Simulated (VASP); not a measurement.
A convergence study with VASP on Sn (diamond): one setting is varied, all else stays as given below, so the limit is that of these other settings. Each run relaxes cell and ions from the cell shown.

```xyz
2
Lattice="0.0000 3.2445 3.2445 3.2445 0.0000 3.2445 3.2445 3.2445 0.0000" Properties=species:S:1:pos:R:3 pbc="T T T"
Sn     0.0000     0.0000     0.0000
Sn     1.6222     1.6222     1.6222
```

Computed with PBE GGA, VASP's PBE PAW potentials (set 64) (plane waves; VASP). The tightest run used: 550 eV cut-off, 11×11×11 Γ-centred mesh, Gaussian smearing of 0.050 eV, potentials Sn_d.

**Question.** The settings run are 2×2×2 mesh; 3×3×3 mesh; 4×4×4 mesh; 5×5×5 mesh; 7×7×7 mesh; 8×8×8 mesh; 9×9×9 mesh; 10×10×10 mesh; 11×11×11 mesh. From which on does the relaxed volume stay within 0.05 Å³/atom of the tightest run?

**Answer.** From 7×7×7 mesh on: it is off by 0.017 there and by no more than 0.05 in any finer run, while 5×5×5 mesh is off by 0.153.
| setting | relaxed volume (Å³/atom) | E (eV/atom) | irreducible k-points | difference judged (Å³/atom) |
|---|---|---|---|---|
| 2×2×2 mesh | 45.110 | -3.0464 | 3 | 8.314 |
| 3×3×3 mesh | 38.657 | -3.5887 | 4 | 1.861 |
| 4×4×4 mesh | 37.325 | -3.7586 | 8 | 0.529 |
| 5×5×5 mesh | 36.949 | -3.8092 | 10 | 0.153 |
| 7×7×7 mesh | 36.778 | -3.8372 | 20 | 0.017 |
| 8×8×8 mesh | 36.775 | -3.8411 | 29 | 0.020 |
| 9×9×9 mesh | 36.786 | -3.8431 | 35 | 0.010 |
| 10×10×10 mesh | 36.794 | -3.8442 | 47 | 0.002 |
| 11×11×11 mesh | 36.796 | -3.8449 | 56 | 0.000 |

Left out are rungs that failed or repeat a setting and relaxations that didn't move; long series are thinned to 24 rows.

The compound is Sn in the diamond structure, grey tin, stable below 13 °C.
